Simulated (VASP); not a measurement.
**BaCd₂P₂ (space group P-3m1): computed properties**

The numbers are results of r2SCAN meta-GGA, VASP's PBE PAW potentials (set 64) (plane waves; VASP), not measurements.

```yaml
space_group: P-3m1 (164)
cell: a = 4.428 Å, b = 4.428 Å, c = 7.605 Å, α = 90.00°, β = 90.00°, γ = 120.00°
volume_per_atom: 25.82 Å³/atom
band gap (over mesh and band path): 1.06 eV
smallest direct gap (over mesh and band path): 1.15 eV
band_edge_character: indirect, Γ to A
density: 5.45 g/cm³
```

BaCd2P2 has the trigonal space group P-3m1 (No. 164), Pearson symbol hP5. Lattice parameters: a = 4.4276 Å, b = 4.4276 Å, c = 7.6052 Å, α = 90.00°, β = 90.00°, γ = 120.00°. Ba on 1a sees 6 P at 3.270 Å and 6 Cd at 3.799 Å. Cd on 2d has 4 P at 2.670–2.756 Å and 3 Cd at 3.236 Å and 3 Ba at 3.799 Å. P on 2d has 4 Cd at 2.670–2.756 Å and 3 Ba at 3.270 Å. (Neighbours: up to the widest gap in distance over summed covalent radii, below 1.35, at either atom; cation-cation and far metal-metal contacts left out.)

Unless said otherwise, spin-orbit coupling is left out, though it shifts the bands of the heavy elements here.

The structure comes from a computed database's BaCd2P2 entry (P-3m1); how it stands against other phases isn't given here. It was relaxed first. Symmetry was kept, so distortions that lower it aren't found.
